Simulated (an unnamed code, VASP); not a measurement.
## Cross-check of HfTeS between VASP and the unnamed code

Wanted: the spread between two codes on one cell, functional and k mesh. The cell is taken from a series of runs on this material, whose earlier steps may have relaxed, scaled, displaced or heated it; both programs get it as it stands.

Main program and level: unnamed code; plane waves, with VASP 6.6.1 beside it; PBEsol.

### Step 1. Set-up

The cell holds 3 atoms: 1 Hf, 1 S and 1 Te. Its edges and angles: a = 3.734 Å, b = 3.679 Å, c = 30.000 Å, α = 90.0°, β = 90.0°, γ = 120.5°. Vacuum lies along c.

### Step 2. VASP: zone-centre phonons, PBEsol

Second derivatives magnify differences that forces hide, and they need a tight electronic threshold.

Lines of VASP's logs that name or quote its potential files are left out.

INCAR

```
SYSTEM = HfTeS
PREC = Accurate
ENCUT = 500
EDIFF = 1E-08
NELM = 120
ISMEAR = 1
SIGMA = 0.2
LREAL = .FALSE.
ALGO = Normal
GGA = PS
NBANDS = 17
LASPH = .TRUE.
LORBIT = 11
LWAVE = .FALSE.
LCHARG = .FALSE.
ISIF = 2
IBRION = 8
GGA_COMPAT = .FALSE.
NELMDL = -8
KPAR = 2
```

POSCAR

```
HfTeS
1.0
    3.7343976054      0.0000000000      0.0000000000
   -1.8671988027      3.1694015302      0.0000000000
    0.0000000000      0.0000000000     30.0000000000
Hf S Te
1 1 1
Direct
    0.9994934664      0.9989869327      0.3388914111
    0.3354866643      0.6709733285      0.3829138481
    0.6650198694      0.3300397388      0.2748614073
```

KPOINTS

```
Automatic mesh
0
Gamma
15 15 1
0 0 0
```

Potentials, in the order of the species: Hf_pv, S and Te (PBE family, release 64).

Started as:

```
$ mpirun -np 2 vasp_std
```

Numbers of over 12 decimals in the logs are rounded to 6 here.

What it wrote:

```text
[banner, memory and clock lines left out]
running    2 mpi-ranks, on    1 nodes
 distrk:  each k-point on    1 cores,    2 groups
 distr:  one band on    1 cores,    1 groups

 POSCAR found type information on POSCAR HfS Te
 POSCAR found :  3 types and       3 ions
|                                                                             |
|               ----> ADVICE to this user running VASP <----                  |
|                                                                             |
|     You enforced a specific xc type in the INCAR file but a different       |
|     [... a line on the potential file left out ...]
|     I HOPE YOU KNOW WHAT YOU ARE DOING!                                     |
|                                                                             |

 LDA part: xc-table for (Slater+PW92), standard interpolation
 POSCAR, INCAR and KPOINTS ok, starting setup
 FFT: planning ... GRIDC
 FFT: planning ... GRID_SOFT
 FFT: planning ... GRID
 WAVECAR not read
 entering main loop
       N       E                     dE             d eps       ncg     rms          rms(c)
DAV:   1     0.105772713321E+03    0.10577E+03   -0.88145E+03  2696   0.878E+02
DAV:   2    -0.101516164436E+02   -0.11592E+03   -0.11310E+03  2884   0.161E+02
DAV:   3    -0.228717568284E+02   -0.12720E+02   -0.12637E+02  3180   0.530E+01
DAV:   4    -0.231294228311E+02   -0.25767E+00   -0.25724E+00  3438   0.899E+00
DAV:   5    -0.231340952868E+02   -0.46725E-02   -0.46714E-02  3375   0.104E+00
DAV:   6    -0.231341600943E+02   -0.64808E-04   -0.64803E-04  3424   0.107E-01
DAV:   7    -0.231341611796E+02   -0.10853E-05   -0.10849E-05  3392   0.128E-02
DAV:   8    -0.231341611983E+02   -0.18609E-07   -0.18771E-07  3480   0.152E-03    0.490E+01
DAV:   9    -0.220631258046E+02    0.10710E+01   -0.33695E+00  2542   0.838E+00    0.341E+01
DAV:  10    -0.220389135395E+02    0.24212E-01   -0.22589E+00  2857   0.738E+00    0.837E+00
DAV:  11    -0.219331268802E+02    0.10579E+00   -0.76207E-01  2800   0.413E+00    0.181E+00
DAV:  12    -0.219290407272E+02    0.40862E-02   -0.63739E-02  2706   0.126E+00    0.100E+00
DAV:  13    -0.219282078263E+02    0.83290E-03   -0.65184E-03  2924   0.439E-01    0.196E-01
DAV:  14    -0.219280934632E+02    0.11436E-03   -0.49243E-04  3131   0.118E-01    0.124E-01
[...]
DAV:  25    -0.219288575726E+02   -0.55070E-05   -0.15444E-07  2729   0.961E-04    0.725E-04
DAV:  26    -0.219288606289E+02   -0.30563E-05   -0.65565E-08  2624   0.650E-04    0.300E-04
DAV:  27    -0.219288613511E+02   -0.72221E-06   -0.51411E-09  2584   0.208E-04    0.162E-04
DAV:  28    -0.219288618438E+02   -0.49273E-06   -0.25062E-09  2269   0.169E-04    0.901E-05
DAV:  29    -0.219288620773E+02   -0.23341E-06   -0.19405E-09  2288   0.125E-04    0.112E-04
DAV:  30    -0.219288621258E+02   -0.48592E-07    0.15685E-10  2464   0.535E-05    0.177E-05
DAV:  31    -0.219288621500E+02   -0.24182E-07    0.18973E-10  2091   0.392E-05    0.245E-05
DAV:  32    -0.219288621531E+02   -0.31037E-08    0.32024E-10  2038   0.143E-05
   1 F= -.21928862E+02 E0= -.21929432E+02  d E =0.171044E-02
 Linear response reoptimize wavefunctions to high precision
DAV:   1    -0.219288621562E+02   -0.30345E-08    0.32940E-10  2039   0.941E-06
DAV:   2    -0.219288621561E+02    0.76398E-10    0.32343E-10  1778   0.297E-06
 Linear response DOF=           9
 Linear response progress:
  Degree of freedom:   1/  9
       N       E                     dE             d eps       ncg     rms          rms(c)
RMM:   1    -0.216843225342E+00   -0.21684E+00    0.42768E+00  4080   0.129E+01
RMM:   2    -0.221957393042E+00   -0.51142E-02   -0.41283E-02  5835   0.131E+00    0.581E-01
RMM:   3    -0.221614667064E+00    0.34273E-03   -0.20832E-03  8281   0.217E-01    0.243E-01
RMM:   4    -0.221254612066E+00    0.36005E-03   -0.19660E-04  8216   0.768E-02    0.157E-01
RMM:   5    -0.220918805799E+00    0.33581E-03   -0.44921E-05  8299   0.423E-02    0.125E-02
[...]
RMM:   3    -0.104241526142E+00   -0.32073E-03   -0.48091E-04  6670   0.110E-01    0.312E-01
RMM:   4    -0.104856940094E+00   -0.61541E-03   -0.37658E-04  6569   0.897E-02    0.256E-02
RMM:   5    -0.104679346768E+00    0.17759E-03   -0.30487E-05  6759   0.271E-02    0.137E-02
RMM:   6    -0.104654246856E+00    0.25100E-04   -0.33094E-06  7330   0.875E-03    0.553E-03
RMM:   7    -0.104687242381E+00   -0.32996E-04   -0.12932E-06  6527   0.498E-03    0.222E-03
RMM:   8    -0.104676575184E+00    0.10667E-04   -0.66681E-08  6797   0.155E-03    0.130E-03
RMM:   9    -0.104675968514E+00    0.60667E-06   -0.28043E-08  7392   0.531E-04    0.340E-04
RMM:  10    -0.104674132150E+00    0.18364E-05   -0.20215E-08  6574   0.320E-04    0.972E-05
RMM:  11    -0.104674081541E+00    0.50609E-07   -0.57960E-08  7617   0.104E-04    0.349E-05
RMM:  12    -0.104674146482E+00   -0.64940E-07   -0.38309E-08  7758   0.356E-05    0.240E-05
RMM:  13    -0.104674171686E+00   -0.25204E-07   -0.38718E-08  7459   0.215E-05    0.109E-05
RMM:  14    -0.104674155105E+00    0.16581E-07   -0.31466E-08  7163   0.170E-05    0.361E-06
RMM:  15    -0.104674164973E+00   -0.98681E-08   -0.36379E-08  5569   0.155E-05    0.905E-07
 first order change of Fermi-energy  -0.39510E-03
 force on displaced ion       2 direction 1 :  -5.720   0.013   0.000
 Linear response progress:
[...]
Degree of freedom:   6/  9
       N       E                     dE             d eps       ncg     rms          rms(c)
RMM:   1    -0.141879273545E+00   -0.14188E+00    0.41977E-02  5438   0.181E+00
RMM:   2    -0.140945681816E+00    0.93359E-03   -0.31866E-03  3722   0.314E-01    0.512E-01
RMM:   3    -0.140887921147E+00    0.57761E-04   -0.65803E-04  3913   0.111E-01    0.284E-01
RMM:   4    -0.141008443873E+00   -0.12052E-03   -0.16937E-04  4044   0.519E-02    0.415E-02
RMM:   5    -0.140962850848E+00    0.45593E-04   -0.11306E-05  4008   0.157E-02    0.208E-02
RMM:   6    -0.140930098107E+00    0.32753E-04   -0.22719E-06  3881   0.659E-03    0.782E-03
RMM:   7    -0.140924417696E+00    0.56804E-05   -0.37992E-07  3896   0.291E-03    0.164E-03
RMM:   8    -0.140932374443E+00   -0.79567E-05   -0.16490E-07  3867   0.146E-03    0.153E-03
RMM:   9    -0.140930636540E+00    0.17379E-05   -0.56045E-08  3995   0.918E-04    0.659E-04
RMM:  10    -0.140928629926E+00    0.20066E-05    0.30082E-08  3774   0.314E-04    0.188E-04
RMM:  11    -0.140926754968E+00    0.18750E-05   -0.47428E-08  4115   0.506E-04    0.844E-05
RMM:  12    -0.140926718220E+00    0.36748E-07   -0.22146E-08  4095   0.189E-04    0.109E-04
RMM:  13    -0.140925964680E+00    0.75354E-06   -0.34272E-08  4239   0.282E-04    0.298E-05
RMM:  14    -0.140925893143E+00    0.71537E-07   -0.28908E-08  4147   0.791E-05    0.585E-05
RMM:  15    -0.140925986650E+00   -0.93507E-07   -0.10581E-08  4334   0.124E-04    0.151E-05
RMM:  16    -0.140925983176E+00    0.34732E-08   -0.11639E-09  4061   0.397E-05    0.829E-06
 first order change of Fermi-energy  -0.14433E+01
 force on displaced ion       2 direction 3 :  -0.000  -0.167  -9.144
 Linear response progress:
  Degree of freedom:   7/  9
       N       E                     dE             d eps       ncg     rms          rms(c)
RMM:   1    -0.404629000446E-01   -0.40463E-01    0.26986E-02  9378   0.888E-01
RMM:   2    -0.413368196973E-01   -0.87392E-03   -0.16533E-03  7155   0.195E-01    0.232E-01
RMM:   3    -0.414285719210E-01   -0.91752E-04   -0.17294E-04  6887   0.659E-02    0.144E-01
RMM:   4    -0.416203260107E-01   -0.19175E-03   -0.66957E-05  6644   0.433E-02    0.101E-02
RMM:   5    -0.415952348116E-01    0.25091E-04   -0.39318E-06  7090   0.107E-02    0.608E-03
RMM:   6    -0.415830153446E-01    0.12219E-04   -0.74598E-07  7061   0.447E-03    0.171E-03
RMM:   7    -0.415843320098E-01   -0.13167E-05   -0.75979E-08  7198   0.136E-03    0.127E-03
RMM:   8    -0.415826710880E-01    0.16609E-05   -0.31161E-08  7121   0.538E-04    0.434E-04
RMM:   9    -0.415829061661E-01   -0.23508E-06   -0.21022E-08  7406   0.183E-04    0.234E-04
RMM:  10    -0.415829450727E-01   -0.38907E-07    0.98135E-10  7390   0.782E-05    0.811E-05
RMM:  11    -0.415829239632E-01    0.21110E-07    0.80625E-09  7603   0.290E-05    0.174E-05
RMM:  12    -0.415829041577E-01    0.19805E-07    0.65698E-09  7491   0.175E-05    0.994E-06
RMM:  13    -0.415828951559E-01    0.90018E-08    0.13415E-10  6675   0.142E-05    0.123E-06
 first order change of Fermi-energy  -0.50946E-03
 force on displaced ion       3 direction 1 :  -2.722  -0.001  -0.000
 Linear response progress:
  Degree of freedom:   8/  9
       N       E                     dE             d eps       ncg     rms          rms(c)
RMM:   1    -0.400372163573E-01   -0.40037E-01    0.25096E-02  5297   0.883E-01
RMM:   2    -0.408534841052E-01   -0.81627E-03   -0.16092E-03  4031   0.192E-01    0.229E-01
RMM:   3    -0.409427365191E-01   -0.89252E-04   -0.17606E-04  3900   0.650E-02    0.144E-01
RMM:   4    -0.411322084493E-01   -0.18947E-03   -0.66296E-05  3743   0.427E-02    0.104E-02
RMM:   5    -0.411054111191E-01    0.26797E-04   -0.40597E-06  3997   0.108E-02    0.608E-03
RMM:   6    -0.410932493283E-01    0.12162E-04   -0.69347E-07  3956   0.441E-03    0.194E-03
RMM:   7    -0.410940537902E-01   -0.80446E-06   -0.71447E-08  4081   0.125E-03    0.127E-03
RMM:   8    -0.410933178452E-01    0.73594E-06   -0.22278E-09  4061   0.514E-04    0.617E-04
RMM:   9    -0.410928526225E-01    0.46522E-06   -0.45634E-10  4175   0.199E-04    0.222E-04
RMM:  10    -0.410931102469E-01   -0.25762E-06   -0.72998E-09  4096   0.937E-05    0.127E-04
RMM:  11    -0.410930690139E-01    0.41233E-07    0.22989E-09  4139   0.418E-05    0.961E-06
RMM:  12    -0.410930576894E-01    0.11324E-07    0.24319E-09  4092   0.211E-05    0.883E-06
RMM:  13    -0.410930446761E-01    0.13013E-07   -0.79016E-09  3823   0.163E-05    0.133E-06
RMM:  14    -0.410930462709E-01   -0.15948E-08   -0.73180E-09  3529   0.137E-05    0.143E-06
 first order change of Fermi-energy   0.35872E-01
 force on displaced ion       3 direction 2 :  -0.000  -2.704  -0.153
 Linear response progress:
  Degree of freedom:   9/  9
       N       E                     dE             d eps       ncg     rms          rms(c)
RMM:   1    -0.817360907253E-01   -0.81736E-01    0.56087E-02  5240   0.969E-01
RMM:   2    -0.821491093926E-01   -0.41302E-03   -0.23491E-03  4127   0.236E-01    0.541E-01
RMM:   3    -0.820776718157E-01    0.71438E-04   -0.26659E-04  3757   0.826E-02    0.316E-01
RMM:   4    -0.821692177798E-01   -0.91546E-04   -0.10765E-04  3662   0.455E-02    0.528E-02
RMM:   5    -0.821411501515E-01    0.28068E-04   -0.20465E-05  3672   0.207E-02    0.139E-02
RMM:   6    -0.821350907968E-01    0.60594E-05   -0.13847E-06  3890   0.623E-03    0.846E-03
RMM:   7    -0.821282853445E-01    0.68055E-05   -0.60738E-07  4076   0.334E-03    0.248E-03
RMM:   8    -0.821322853845E-01   -0.40000E-05   -0.64911E-08  3897   0.126E-03    0.182E-03
RMM:   9    -0.821336701594E-01   -0.13848E-05   -0.11761E-08  4108   0.479E-04    0.109E-03
RMM:  10    -0.821345325693E-01   -0.86241E-06   -0.13460E-08  3907   0.336E-04    0.320E-04
RMM:  11    -0.821358764477E-01   -0.13439E-05   -0.63178E-09  3891   0.239E-04    0.140E-04
RMM:  12    -0.821367335813E-01   -0.85713E-06   -0.24421E-09  4266   0.252E-04    0.160E-04
RMM:  13    -0.821374255904E-01   -0.69201E-06   -0.11880E-08  4221   0.224E-04    0.393E-05
RMM:  14    -0.821375573140E-01   -0.13172E-06    0.37491E-08  4296   0.101E-04    0.278E-05
RMM:  15    -0.821376024701E-01   -0.45156E-07   -0.21169E-08  4260   0.599E-05    0.111E-05
RMM:  16    -0.821375472549E-01    0.55215E-07   -0.38321E-08  4329   0.674E-05    0.231E-05
RMM:  17    -0.821375497001E-01   -0.24453E-08   -0.48384E-08  3979   0.309E-05    0.615E-06
 first order change of Fermi-energy  -0.74643E+00
 force on displaced ion       3 direction 3 :  -0.000  -0.167  -9.592
 Linear response finished
```

Parts of OUTCAR (step 2):

```text
ion  position               nearest neighbor table
   1  0.999  0.999  0.339-   2 2.51   2 2.51   2 2.51   3 2.86   3 2.88   3 2.88
   2  0.335  0.671  0.383-   1 2.51   1 2.51   1 2.51
   3  0.665  0.330  0.275-   1 2.86   1 2.88   1 2.88

  LATTYP: Found a base centered orthorhombic cell.
 ALAT       =     3.7343976054
 B/A-ratio  =     1.6974097914
 C/A-ratio  =     8.0334241744

 Subroutine GETGRP returns: Found  2 space group operations
 (whereof  2 operations were pure point group operations)

The static configuration has the point symmetry C_1h.

 Found     64 irreducible k-points:

   k-points           NKPTS =     64   k-points in BZ     NKDIM =     64   number of bands    NBANDS=     17

   dimension x,y,z NGX =    28 NGY =   28 NGZ =  224
   dimension x,y,z NGXF=    56 NGYF=   56 NGZF=  448

   ENCUT  =  500.0 eV  36.75 Ry    6.06 a.u.   6.81  6.71 54.70*2*pi/ulx,y,z

   NELECT =      22.0000    total number of electrons

 k-points in reciprocal lattice and weights: Automatic mesh
   0.00000000  0.00000000  0.00000000       0.004
   0.06666667  0.00000000  0.00000000       0.018
   0.13333333  0.00000000  0.00000000       0.018
   0.20000000  0.00000000  0.00000000       0.018
   0.26666667  0.00000000  0.00000000       0.018
   0.33333333  0.00000000  0.00000000       0.018
   0.40000000  0.00000000  0.00000000       0.018
   0.46666667  0.00000000  0.00000000       0.018
   0.00000000  0.06666667  0.00000000       0.009
[...]
0.00000000  0.46666667  0.00000000       0.009
   0.06666667  0.46666667  0.00000000       0.009

 average (electrostatic) potential at core
       1 -45.5273       2 -94.4656       3 -96.4077

  Total        0.0644704      0.7592401     -0.0799346      0.0000000     -0.0026147      0.0000000
  in kB        0.2909056      3.4258683     -0.3606836      0.0000000     -0.0117981      0.0000000
  external PRESSURE =       1.1186968 kB  Pullay stress =       0.0000000 kB

  energy-cutoff  :      500.00
  volume of cell :      355.07
      direct lattice vectors                 reciprocal lattice vectors
     3.734397605  0.000000000  0.000000000     0.267780806  0.157758490  0.000000000
    -1.867198803  3.169401530  0.000000000     0.000000000  0.315516980  0.000000000
     0.000000000  0.000000000 30.000000000     0.000000000  0.000000000  0.033333333

 POSITION                                       TOTAL-FORCE (eV/Angst)
 -----------------------------------------------------------------------------------
      1.86720      3.16619     10.16674         0.000000     -0.000136      0.025649
      0.00000      2.12658     11.48742         0.000000     -0.000645     -0.035240
      1.86720      1.04603      8.24584         0.000000      0.000781      0.009591
 -----------------------------------------------------------------------------------
    total drift:                               -0.000000      0.000023     -0.000240

 Eigenvectors and eigenvalues of the dynamical matrix
 ----------------------------------------------------

   1 f  =    9.026300 THz    56.713916 2PiTHz  301.084963 cm-1    37.329761 meV
             X         Y         Z           dx          dy          dz
      1.867199  3.166191 10.166742     0.000000   -0.018474   -0.412372
      0.000000  2.126584 11.487415    -0.000000    0.046078    0.909095
      1.867199  1.046028  8.245842     0.000000   -0.000980    0.032093

   2 f  =    6.969615 THz    43.791385 2PiTHz  232.481346 cm-1    28.824000 meV
             X         Y         Z           dx          dy          dz
      1.867199  3.166191 10.166742     0.298232    0.000000   -0.000000
      0.000000  2.126584 11.487415    -0.946672   -0.000000    0.000000
      1.867199  1.046028  8.245842     0.121943    0.000000   -0.000000

   3 f  =    6.946066 THz    43.643420 2PiTHz  231.695821 cm-1    28.726608 meV
             X         Y         Z           dx          dy          dz
      1.867199  3.166191 10.166742    -0.000000    0.295898   -0.012362
      0.000000  2.126584 11.487415     0.000000   -0.945798    0.048825
      1.867199  1.046028  8.245842    -0.000000    0.123599   -0.009856

   4 f  =    5.424719 THz    34.084512 2PiTHz  180.949136 cm-1    22.434823 meV
             X         Y         Z           dx          dy          dz
      1.867199  3.166191 10.166742    -0.000000    0.010681    0.549188
      0.000000  2.126584 11.487415     0.000000    0.015960    0.276326
      1.867199  1.046028  8.245842     0.000000   -0.020519   -0.788192

   5 f  =    2.719592 THz    17.087700 2PiTHz   90.715823 cm-1    11.247324 meV
             X         Y         Z           dx          dy          dz
      1.867199  3.166191 10.166742     0.619465   -0.000000   -0.000000
      0.000000  2.126584 11.487415     0.094770    0.000000    0.000000
      1.867199  1.046028  8.245842    -0.779283    0.000000   -0.000000

   6 f  =    2.700567 THz    16.968160 2PiTHz   90.081203 cm-1    11.168641 meV
             X         Y         Z           dx          dy          dz
      1.867199  3.166191 10.166742    -0.000000    0.619314   -0.016080
      0.000000  2.126584 11.487415    -0.000000    0.091875   -0.000877
      1.867199  1.046028  8.245842    -0.000000   -0.779351    0.019030

   7 f/i=    0.000853 THz     0.005358 2PiTHz    0.028444 cm-1     0.003527 meV
             X         Y         Z           dx          dy          dz
      1.867199  3.166191 10.166742    -0.000000   -0.126031    0.715553
      0.000000  2.126584 11.487415    -0.000000   -0.053385    0.303256
      1.867199  1.046028  8.245842    -0.000000   -0.106779    0.604883

   8 f/i=    0.001530 THz     0.009613 2PiTHz    0.051036 cm-1     0.006328 meV
             X         Y         Z           dx          dy          dz
      1.867199  3.166191 10.166742     0.726169    0.000000    0.000000
      0.000000  2.126584 11.487415     0.307946    0.000000    0.000000
      1.867199  1.046028  8.245842     0.614694    0.000000    0.000000

   9 f/i=    0.003210 THz     0.020172 2PiTHz    0.107091 cm-1     0.013278 meV
             X         Y         Z           dx          dy          dz
      1.867199  3.166191 10.166742    -0.000000    0.715930    0.126150
      0.000000  2.126584 11.487415    -0.000000    0.302981    0.053300
      1.867199  1.046028  8.245842    -0.000000    0.604576    0.106681

 ELASTIC MODULI CONTR FROM IONIC RELAXATION (kBar)
 Direction    XX          YY          ZZ          XY          YZ          ZX
 --------------------------------------------------------------------------------
 XX        -103.0322    -57.9941   -139.9321     -0.0000     47.7649      0.0000
 YY         -57.9941   -107.2382   -140.8594      0.0000    -55.9628     -0.0000
 ZZ        -139.9321   -140.8594   -256.2069     -0.0000     -3.0769      0.0000
 XY          -0.0000      0.0000     -0.0000    -23.2060      0.0000     49.8613
 YZ          47.7649    -55.9628     -3.0769      0.0000   -131.7688     -0.0000
 ZX           0.0000     -0.0000      0.0000     49.8613     -0.0000   -112.8510
 --------------------------------------------------------------------------------
```

(Part 1 of 2 ends here.)

[Lines on the potential files, build, host, timing and source positions are cut from VASP's logs without a mark.]

[Logs are printed without paths, hosts, clocks, repeated set-up lines and the standing remarks that a program may print on its own settings, such as how far it seeks lower states.]

[Hosts, paths, dates, database ids (printed as entryN), source tags and the programs' standing remarks are cut or masked in the printed files.]

[VASP runs that did not converge can be left out without a line of their own.]
